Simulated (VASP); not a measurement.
**NiPt with LDA: from relaxation to properties**

Wanted: the relaxed cell of NiPt and its properties. The steps: magnetic order: ferromagnetic, magnetic order: antiferromagnetic, q = (0, 0, 1/2), magnetic order: antiferromagnetic, q = (1/2, 1/2, 1/2), magnetic order: antiferromagnetic, q = (1/2, 1/2, 0), the orders side by side, relaxing cell and atoms (LDA), second relaxation, density, ELF and potential (LDA), bands along the symmetry lines (LDA), total and projected DOS (LDA), band structure (LDA + SOC), independent-particle dielectric function (LDA) and band structure (LDA), changed input. The start is a computed cell from the Materials Project.

Calculated with VASP 6.6.1; LDA, spin-polarised from a ferromagnetic start (one magnetic atom a cell); plane waves and PAW (Ni, Pt), in the first sound run; inputs show where later runs differ.

This is a report of a sequence of runs, with most program output left out.

**1. Starting point**

Symmetry: P4/mmm, No. 123, tetragonal system. Conventional cell: a = 2.710 Å, b = 2.710 Å, c = 3.578 Å, α = 90.00°, β = 90.00°, γ = 90.00°. Nearest to Ni lie 8 Pt at 2.62 Å and 4 Ni at 2.71 Å. Pt has 8 Ni at 2.62 Å and 4 Pt at 2.71 Å nearest. Farther neighbours are not listed.

As a file:

```
Ni Pt
1.0
     2.70994    0.00000    0.00000
     0.00000    2.70994    0.00000
     0.00000    0.00000    3.57832
Ni Pt
1 1
Direct
  0.50000 0.50000 0.50000
  0.00000 0.00000 0.00000
```

**2. Magnetic order: ferromagnetic**

The properties of a magnet depend on its order, so a few collinear patterns are compared first on the cell as listed, beginning with all moments parallel. LDA, the lowest rung, knows the local density alone.

Contents of INCAR:

```
SYSTEM = NiPt
PREC = Accurate
ENCUT = 400
EDIFF = 1E-06
NELM = 100
ISMEAR = 1
SIGMA = 0.2
LREAL = .FALSE.
ALGO = Normal
GGA = CA
NBANDS = 18
ISPIN = 2
MAGMOM = 1 0
LASPH = .TRUE.
LMAXMIX = 4
LORBIT = 11
LWAVE = .FALSE.
LCHARG = .FALSE.
KPAR = 4
ISIF = 2
```

Contents of POSCAR:

```
NiPt
1.0
    2.7099397941      0.0000000000      0.0000000000
    0.0000000000      2.7099397941      0.0000000000
    0.0000000000      0.0000000000      3.5783200000
Ni Pt
1 1
Direct
    0.5000000000      0.5000000000      0.5000000000
    0.0000000000      0.0000000000      0.0000000000
```

Contents of KPOINTS:

```
Automatic mesh
0
Gamma
8 8 6
0 0 0
```

The projector-augmented-wave data sets are Ni and Pt (LDA family, release 64).

Run with:

```sh
$ mpirun -np 4 vasp_std
```

Elapsed: 9.6 s, on 4 MPI ranks of AMD EPYC 7R43, shared host; peak memory 0.43 GiB.

The k-mesh is coarse for a metal. At this level the cell is under a tension of 12.0 GPa, so at these settings it is away from equilibrium.

This step gave:

```yaml
scf_cycles: 14
electrons: 20
bands: 18
irreducible_k_points: 60
symmetry_operations: 16
free_energy_toten: -14.18 eV
energy_at_zero_smearing: -14.18 eV
fermi_energy: 10.00 eV
pressure: -12.01 GPa
moment_of_the_cell_from_the_last_line_of_the_log: 0.9185 μB
metallic: yes
```

Spin moment in the PAW sphere by atom:

```
atom  spin moment in the PAW sphere (μB)
 Ni1                               0.623
 Pt2                               0.293
```

The run ends ferromagnetic with a largest moment of 0.62 μB, and the mesh shows no gap.

**3. Magnetic order: antiferromagnetic, q = (0, 0, 1/2)**

This step: LDA, spin-polarised from an antiferromagnetic start; plane waves and PAW (Ni, Pt) (VASP 6.6.1).

System of this step: NiPt. Symmetry: P4/mmm, No. 123, tetragonal system. The conventional cell has a = 2.710 Å, b = 2.710 Å, c = 3.578 Å, α = 90.00°, β = 90.00°, γ = 90.00°. Ni has 8 Pt at 2.62 Å and 4 Ni at 2.71 Å nearest. Nearest to Pt lie 8 Ni at 2.62 Å and 4 Pt at 2.71 Å. Farther neighbours are not listed.

Next, a pattern with opposite moments, which needs a doubled cell; q is given in the reciprocal vectors of the primitive cell.

Changes to INCAR since step 2:

```diff
@@ -10,5 +10,5 @@
 GGA = CA
-NBANDS = 18
+NBANDS = 28
 ISPIN = 2
-MAGMOM = 1 0
+MAGMOM = 1 -1 0 0
 LASPH = .TRUE.
```

Contents of POSCAR:

```
NiPt
1.0
    2.7099397941      0.0000000000      0.0000000000
    0.0000000000      2.7099397941      0.0000000000
    0.0000000000      0.0000000000      7.1566400000
Ni Pt
2 2
Direct
    0.5000000000      0.5000000000      0.2500000000
    0.5000000000      0.5000000000      0.7500000000
    0.0000000000      0.0000000000      0.0000000000
    0.0000000000      0.0000000000      0.5000000000
```

Contents of KPOINTS:

```
Automatic mesh
0
Gamma
8 8 3
0 0 0
```

Run with:

```sh
$ mpirun -np 4 vasp_std
```

Wall time 21 s (4 MPI ranks); peak memory 0.53 GiB.

At this level the cell is under a tension of 13.4 GPa, so at these settings it is away from equilibrium.

This step gave:

| Item | Value |
| --- | --- |
| SCF cycles | 18 |
| electrons | 40 |
| bands | 28 |
| irreducible k-points | 30 |
| free energy (TOTEN) | -28.35 eV |
| energy at zero smearing | -28.35 eV |
| Fermi energy | 9.982 eV |
| pressure | -13.41 GPa |

Spin moment in the PAW sphere by atom:

```
atom  spin moment in the PAW sphere (μB)
 Ni1                              0.0010
 Ni2                             -0.0010
 Pt3                              0.0000
 Pt4                              0.0000
```

The energy lies +2.8 meV an atom from the first pattern. The moments fall under 0.1 μB, and the mesh shows no gap.

**4. Magnetic order: antiferromagnetic, q = (1/2, 1/2, 1/2)**

INCAR is that of step 3.

Contents of POSCAR:

```
NiPt
1.0
    5.4198795882      0.0000000000      0.0000000000
    2.7099397941      2.7099397941      0.0000000000
    2.7099397941      0.0000000000      3.5783200000
Ni Pt
2 2
Direct
    0.7500000000      0.5000000000      0.5000000000
    0.2500000000      0.5000000000      0.5000000000
    0.0000000000      0.0000000000      0.0000000000
    0.5000000000      0.0000000000      0.0000000000
```

Contents of KPOINTS:

```
Automatic mesh
0
Gamma
8 8 8
0 0 0
```

Run with:

```sh
$ mpirun -np 4 vasp_std
```

Wall time 64 s (4 MPI ranks); peak memory 0.77 GiB.

This step gave:

```
SCF cycles              : 19
irreducible k-points    : 59
free energy (TOTEN)     : -28.37 eV
energy at zero smearing : -28.37 eV
Fermi energy            : 10.01 eV
pressure                : -13.40 GPa
```

The energy lies -1.9 meV an atom from the first pattern. The moments fall under 0.1 μB, and the mesh shows no gap.

**5. Magnetic order: antiferromagnetic, q = (1/2, 1/2, 0)**

INCAR is that of step 4.

Contents of POSCAR:

```
NiPt
1.0
    5.4198795882      0.0000000000      0.0000000000
    2.7099397941      2.7099397941      0.0000000000
    0.0000000000      0.0000000000      3.5783200000
Ni Pt
2 2
Direct
    0.0000000000      0.5000000000      0.5000000000
    0.5000000000      0.5000000000      0.5000000000
    0.0000000000      0.0000000000      0.0000000000
    0.5000000000      0.0000000000      0.0000000000
```

Contents of KPOINTS:

```
Automatic mesh
0
Gamma
8 8 6
0 0 0
```

Run with:

```sh
$ mpirun -np 4 vasp_std
```

The job ended after 90 s (4 MPI ranks; peak memory 0.75 GiB).

At this level the cell is under a tension of 13.3 GPa, so at these settings it is away from equilibrium.

This step gave:

```
irreducible k-points    : 60
free energy (TOTEN)     : -28.36 eV
energy at zero smearing : -28.36 eV
Fermi energy            : 10.02 eV
pressure                : -13.34 GPa
```

The energy lies -0.5 meV an atom from the first pattern. The moments fall under 0.1 μB, and the mesh shows no gap.

**6. The orders side by side**

This step: collinear orders at LDA; plane waves and PAW (VASP 6.6.1).

No new run; the numbers come from the runs before.

Patterns, by row:

```
                                 start  atoms  energy less that of the first (meV/atom)  largest site moment (μB)      end state
                         ferromagnetic      2                                         0                      0.62  ferromagnetic
    antiferromagnetic, q = (0, 0, 1/2)      4                                       2.8                         0   non-magnetic
antiferromagnetic, q = (1/2, 1/2, 1/2)      4                                      -1.9                         0   non-magnetic
  antiferromagnetic, q = (1/2, 1/2, 0)      4                                      -0.5                         0   non-magnetic
```

The session goes on in this state: ferromagnetic. It is not the lowest: another run lies 1.85 meV an atom lower. Runs that ended non-magnetic differ by up to 4.6 meV an atom among themselves, which is the error from the unlike meshes of the cells.

**7. Relaxing cell and atoms (LDA)**

This step: LDA, spin-polarised from a ferromagnetic start; plane waves and PAW (Ni, Pt) (VASP 6.6.1).

System of this step: NiPt. Symmetry: P4/mmm, No. 123, tetragonal system. Conventional cell: a = 2.710 Å, b = 2.710 Å, c = 3.578 Å, α = 90.00°, β = 90.00°, γ = 90.00°. Nearest to Ni lie 8 Pt at 2.62 Å and 4 Ni at 2.71 Å. Pt has 8 Ni at 2.62 Å and 4 Pt at 2.71 Å nearest. Farther neighbours are not listed.

The start need not lie at this functional's minimum. ISIF = 3 frees volume, shape and positions, and EDIFFG sets the threshold on forces and stress at which the search stops.

Changes to INCAR since step 5:

```diff
@@ -10,5 +10,5 @@
 GGA = CA
-NBANDS = 28
+NBANDS = 18
 ISPIN = 2
-MAGMOM = 1 -1 0 0
+MAGMOM = 0.62 0.29
 LASPH = .TRUE.
@@ -19,2 +19,5 @@
 KPAR = 4
-ISIF = 2
+IBRION = 2
+NSW = 60
+ISIF = 3
+EDIFFG = -0.01
```

Contents of POSCAR:

```
NiPt
1.0
    2.7099397941      0.0000000000      0.0000000000
    0.0000000000      2.7099397941      0.0000000000
    0.0000000000      0.0000000000      3.5783200000
Ni Pt
1 1
Direct
    0.5000000000      0.5000000000      0.5000000000
    0.0000000000      0.0000000000      0.0000000000
```

KPOINTS is that of step 5.

Run with:

```sh
$ mpirun -np 4 vasp_std
```

It took 70 s on 4 MPI ranks; peak memory 0.49 GiB.

The moments of the start collapse, so the state is non-magnetic. The run keeps the 16 symmetry operations of its start, so it cannot find a distortion of lower symmetry.

Relaxation path:

```
step  energy less that of the first step (eV)  largest force (eV/Å)  pressure (GPa)  volume (Å³)
   1                                   0.0000                0.0000          -12.12        26.28
   2                                   0.1590                0.0000           33.82        22.68
   3                                  -0.0538                0.0000           -0.75        24.97
   4                                  -0.0539                0.0000           -0.14        24.91
   5                                  -0.0539                0.0000            0.17        24.88
   6                                  -0.0570                0.0000            0.52        24.83
   7                                  -0.0578                0.0000            0.90        24.79
   8                                  -0.0570                0.0000           -1.91        25.03
   9                                  -0.0581                0.0000            0.03        24.87
```

```
conventional cell, symmetrised  before  after  change
                         a (Å)   2.710  2.681  -1.1 %
                         b (Å)   2.710  2.681  -1.1 %
                         c (Å)   3.578  3.460  -3.3 %
              volume (Å³/atom)   13.14  12.43  -5.4 %
```

Final coordinates:

```
Ni Pt
1.0
     2.68082    0.00000    0.00000
     0.00000    2.68082    0.00000
     0.00000    0.00000    3.45997
Ni Pt
1 1
Direct
  0.50000 0.50000 0.50000
  0.00000 0.00000 0.00000
```

This step gave:

| Property | Result |
| --- | --- |
| electrons | 20 |
| bands | 18 |
| free energy (TOTEN) | -14.24 eV |
| energy at zero smearing | -14.24 eV |
| Fermi energy | 10.95 eV |
| pressure | 0.02518 GPa |
| SCF cycles over all ionic steps | 76 |

The spin moment in the PAW sphere vanishes on all atoms.

It ends with forces that vanish by symmetry and a pressure of 0.03 GPa.

**8. Second relaxation**

A relaxation keeps the plane waves of the cell it began with, so it is repeated from the new cell, on a basis made for it. The mesh changes with the cell too.

INCAR is that of step 7.

Contents of POSCAR:

```
NiPt
1.0
    2.6808204597      0.0000000000      0.0000000000
    0.0000000000      2.6808204597      0.0000000000
    0.0000000000      0.0000000000      3.4599726351
Ni Pt
1 1
Direct
    0.5000000000      0.5000000000      0.5000000000
    0.0000000000      0.0000000000      0.0000000000
```

Contents of KPOINTS:

```
Automatic mesh
0
Gamma
8 8 7
0 0 0
```

Run with:

```sh
$ mpirun -np 4 vasp_std
```

The job ended after 36 s (4 MPI ranks; peak memory 0.46 GiB; 2.3 min of CPU time).

Little changed from the start: no atom moved by 0.005 Å and no cell edge by 0.1 %.

Numbers from this step:

```
Fermi energy                    : 10.96 eV
pressure                        : 0.01606 GPa
SCF cycles over all ionic steps : 32
```

It ends with forces that vanish by symmetry and a pressure of 0.02 GPa. The volume moved by only 0.06 %, so the volume is settled.

**9. Density, ELF and potential (LDA)**

A single point on the relaxed cell gives a clean self-consistent state, with density, ELF and potential written out.

Changes to INCAR since step 8:

```diff
@@ -17,7 +17,5 @@
 LWAVE = .FALSE.
-LCHARG = .FALSE.
-KPAR = 4
-IBRION = 2
-NSW = 60
-ISIF = 3
-EDIFFG = -0.01
+LCHARG = .TRUE.
+ISIF = 2
+LELF = .TRUE.
+LVHAR = .TRUE.
```

Contents of POSCAR:

```
NiPt
1.0
    2.6803599551      0.0000000000      0.0000000000
    0.0000000000      2.6803599551      0.0000000000
    0.0000000000      0.0000000000      3.4590907419
Ni Pt
1 1
Direct
    0.5000000000      0.5000000000      0.5000000000
    0.0000000000      0.0000000000      0.0000000000
```

KPOINTS is that of step 8.

Run with:

```sh
$ mpirun -np 4 vasp_std
```

Wall time 22 s (4 MPI ranks); peak memory 0.32 GiB.

With spin, VASP writes an ELF for each channel.

This step gave:

| Quantity | Value |
| --- | --- |
| SCF cycles | 20 |
| bands | 20 |
| pressure | 0.004316 GPa |

Valence electrons inside each PAW sphere by angular momentum. Sphere charges, by row:

```
atom  s (e)  p (e)  d (e)  tot (e)
 Ni1  0.467   0.52  8.378    9.364
 Pt2  0.729  0.703  8.067    9.499
```

ELF of up spins in the ac plane at fractional y = 0.000, with atoms of Pt within 0.2 Å of it. It is the smooth field of the valence electrons, not physical close to the nuclei.

Ten even steps from '_' (0.00) to '@' (0.38):
```
______::**@@%%%%%%@@**::____
____..==##%%%%%%%%%%##==..__
::--==##%%%%##%%##%%%%##==--
####%%@@%%##########%%@@%%##
@@@@@@%%##############%%@@@@
%%%%##########**##########%%
****************************
++++++++**++++++++++**++++++
======++++++++++++++++++====
++++++++**++++++++++**++++++
****************************
%%%%##########**##########%%
@@@@@@%%##############%%@@@@
####%%@@%%##########%%@@%%##
::--==##%%%%##%%##%%%%##==--
____..==##%%%%%%%%%%##==..__
______::**@@%%%%%%@@**::____
**____..**@@@@%%@@@@**..____
```
Columns run along a (2.7 Å), rows up along c (3.5 Å). Atoms in or near the plane, at fractional coordinates: Pt at (0.00, 0.00).

ELF of down spins in the ac plane at fractional y = 0.000, with atoms of Pt within 0.2 Å of it. It is the smooth field of the valence electrons, not physical close to the nuclei.

Values, 18 rows by 14 columns:
```
0.00 0.00 0.01 0.09 0.25 0.35 0.34 0.33 0.34 0.35 0.25 0.09 0.01 0.00
0.01 0.02 0.05 0.16 0.29 0.33 0.32 0.32 0.32 0.33 0.29 0.16 0.05 0.02
0.10 0.12 0.18 0.27 0.32 0.31 0.30 0.31 0.30 0.31 0.32 0.27 0.18 0.12
0.29 0.31 0.33 0.35 0.33 0.30 0.29 0.31 0.29 0.30 0.33 0.35 0.33 0.31
0.38 0.38 0.36 0.34 0.30 0.29 0.29 0.29 0.29 0.29 0.30 0.34 0.36 0.38
0.32 0.32 0.30 0.29 0.28 0.28 0.27 0.27 0.27 0.28 0.28 0.29 0.30 0.32
0.24 0.24 0.25 0.26 0.26 0.25 0.24 0.24 0.24 0.25 0.26 0.26 0.25 0.24
0.20 0.20 0.21 0.22 0.23 0.23 0.22 0.22 0.22 0.23 0.23 0.22 0.21 0.20
0.18 0.18 0.19 0.21 0.22 0.22 0.21 0.21 0.21 0.22 0.22 0.21 0.19 0.18
0.20 0.20 0.21 0.22 0.23 0.23 0.22 0.22 0.22 0.23 0.23 0.22 0.21 0.20
0.24 0.24 0.25 0.26 0.26 0.25 0.24 0.24 0.24 0.25 0.26 0.26 0.25 0.24
0.32 0.32 0.30 0.29 0.28 0.28 0.27 0.27 0.27 0.28 0.28 0.29 0.30 0.32
0.38 0.38 0.36 0.34 0.30 0.29 0.29 0.29 0.29 0.29 0.30 0.34 0.36 0.38
0.29 0.31 0.33 0.35 0.33 0.30 0.29 0.31 0.29 0.30 0.33 0.35 0.33 0.31
0.10 0.12 0.18 0.27 0.32 0.31 0.30 0.31 0.30 0.31 0.32 0.27 0.18 0.12
0.01 0.02 0.05 0.16 0.29 0.33 0.32 0.32 0.32 0.33 0.29 0.16 0.05 0.02
0.00 0.00 0.01 0.09 0.25 0.35 0.34 0.33 0.34 0.35 0.25 0.09 0.01 0.00
0.23 0.00 0.01 0.07 0.24 0.35 0.35 0.34 0.35 0.35 0.24 0.07 0.01 0.00
```
Columns run along a (2.7 Å), rows up along c (3.5 Å). Atoms in or near the plane, at fractional coordinates: Pt at (0.00, 0.00).

Electrostatic potential energy in the ac plane at fractional y = 0.000, with atoms of Pt within 0.2 Å of it. With pseudopotentials it is smooth inside the atoms' cores, unlike the true potential.

Ten even steps from '0' (-70 eV) to '9' (3 eV):
```
00024799974200
00135899985310
22357899987532
44578999998754
77899999999987
99999999999999
99999999999999
99999999999999
99999999999999
99999999999999
99999999999999
99999999999999
77899999999987
44578999998754
22357899987532
00135899985310
00024799974200
00024799974200
```
Columns run along a (2.7 Å; values clipped at the 3rd and 97th percentile), rows up along c (3.5 Å). Atoms in or near the plane, at fractional coordinates: Pt at (0.00, 0.00).

In this run the pressure is 0.00 GPa, small enough to go on.

**10. Bands along the symmetry lines (LDA)**

The mesh alone shows little of the dispersion and can miss band extrema, so KPOINTS_OPT adds a path through the symmetry points after the self-consistent cycle.

Changes to INCAR since step 9:

```diff
@@ -10,3 +10,3 @@
 GGA = CA
-NBANDS = 18
+NBANDS = 24
 ISPIN = 2
@@ -17,5 +17,3 @@
 LWAVE = .FALSE.
-LCHARG = .TRUE.
-ISIF = 2
-LELF = .TRUE.
-LVHAR = .TRUE.
+LCHARG = .FALSE.
+KPAR = 4
```

POSCAR is that of step 9.

KPOINTS is that of step 9.

Contents of KPOINTS_OPT:

```
Line mode
16
Line-mode
Reciprocal
  0.00000000   0.00000000   0.00000000 GAMMA
  0.00000000   0.50000000   0.00000000 X

  0.00000000   0.50000000   0.00000000 X
  0.50000000   0.50000000   0.00000000 M

  0.50000000   0.50000000   0.00000000 M
  0.00000000   0.00000000   0.00000000 GAMMA

  0.00000000   0.00000000   0.00000000 GAMMA
  0.00000000   0.00000000   0.50000000 Z

  0.00000000   0.00000000   0.50000000 Z
  0.00000000   0.50000000   0.50000000 R

  0.00000000   0.50000000   0.50000000 R
  0.50000000   0.50000000   0.50000000 A

  0.50000000   0.50000000   0.50000000 A
  0.00000000   0.00000000   0.50000000 Z

  0.00000000   0.50000000   0.00000000 X
  0.00000000   0.50000000   0.50000000 R

  0.50000000   0.50000000   0.00000000 M
  0.50000000   0.50000000   0.50000000 A
```

Run with:

```sh
$ mpirun -np 4 vasp_std
```

It took 54 s on 4 MPI ranks; peak memory 0.58 GiB; 3.5 min of CPU time.

Spin-orbit coupling is off here; with elements this heavy it splits and shifts levels by tenths of an eV or more.

Numbers from this step:

- bands: 24
- pressure: 0.004756 GPa

Both spin channels agree. The electronic bands at the labelled points (eV, zero at the Fermi level; # counts the bands kept):

```
          point     #7     #8     #9    #10    #11    #12    #13
              Γ  -1.55  -0.73   0.11   0.34   0.34   3.49  11.74
0.53 of the way  -1.82  -1.79  -0.99  -0.58  -0.22   5.95   7.82
              X  -2.36  -1.50  -1.48  -1.27   0.67   2.47  11.70
0.47 of the way  -0.81  -0.74  -0.52  -0.17   1.12   2.52  12.17
              M   0.17   0.42   0.42   0.89   1.50   1.50   8.36
0.53 of the way  -1.56  -1.24  -1.24  -0.57   0.36   7.78   9.07
              Γ  -1.55  -0.73   0.11   0.34   0.34   3.49  11.74
0.53 of the way  -1.30  -1.09  -0.52  -0.52  -0.18   0.26  13.82
              Z  -2.12  -1.47  -1.47  -1.36  -0.85  -0.66  16.09
0.47 of the way  -2.67  -1.91  -0.38  -0.22  -0.17  -0.15  11.12
              R  -0.43  -0.34  -0.33   0.05   0.13   0.35   5.67
0.53 of the way  -2.07  -1.31  -0.38   0.03   4.49   4.57   5.84
              A  -1.26  -1.08  -0.27   0.90   7.50   7.62   7.62
0.53 of the way  -2.18  -1.34  -1.25  -1.00   1.29   1.99  11.70
              Z  -2.12  -1.47  -1.47  -1.36  -0.85  -0.66  16.09
      jump to X  -2.36  -1.50  -1.48  -1.27   0.67   2.47  11.70
0.47 of the way  -2.07  -2.03  -0.58  -0.27   0.58   2.13   8.10
              R  -0.43  -0.34  -0.33   0.05   0.13   0.35   5.67
      jump to M   0.17   0.42   0.42   0.89   1.50   1.50   8.36
0.47 of the way  -0.58  -0.27  -0.20   0.90   4.29   4.29   8.41
              A  -1.26  -1.08  -0.27   0.90   7.50   7.62   7.62
```

Of the projections kept (Ni, Pt), the largest for each band there; the rest of the weight can lie on other orbitals:

```
point       #7       #8       #9      #10      #11      #12      #13
    Γ  Ni 0.55  Ni 0.77  Pt 0.55  Ni 0.57  Ni 0.57  Pt 0.55  Ni 0.51
    X  Ni 0.98  Ni 0.99  Pt 1.00  Ni 1.00  Ni 0.90  Pt 0.92  Ni 0.71
    M  Ni 0.51  Ni 0.68  Ni 0.68  Pt 1.00  Pt 0.56  Pt 0.56  Pt 0.74
    Γ  Ni 0.55  Ni 0.77  Pt 0.55  Ni 0.57  Ni 0.57  Pt 0.55  Ni 0.51
    Z  Pt 0.94  Ni 0.98  Ni 0.98  Ni 0.96  Ni 1.00  Pt 1.00  Ni 1.00
    R  Ni 0.54  Ni 0.93  Pt 0.70  Ni 0.69  Pt 0.67  Ni 0.55  Pt 0.74
```

There is no gap at this level.

[end of part 1 of 2]

[Lines on the potential files, build, host, timing and source positions are cut from VASP's logs without a mark.]

[Logs are printed without paths, hosts, clocks, repeated set-up lines and the standing remarks that a program may print on its own settings, such as how far it seeks lower states.]

[Hosts, paths, dates, database ids (printed as entryN), source tags and the programs' standing remarks are cut or masked in the printed files.]

[A measured line is paired with the nearest computed mode of its activity, which favours agreement.]

[In band tables of VASP the shares of atoms and orbitals are scaled to a sum of 1 inside the atoms' spheres.]
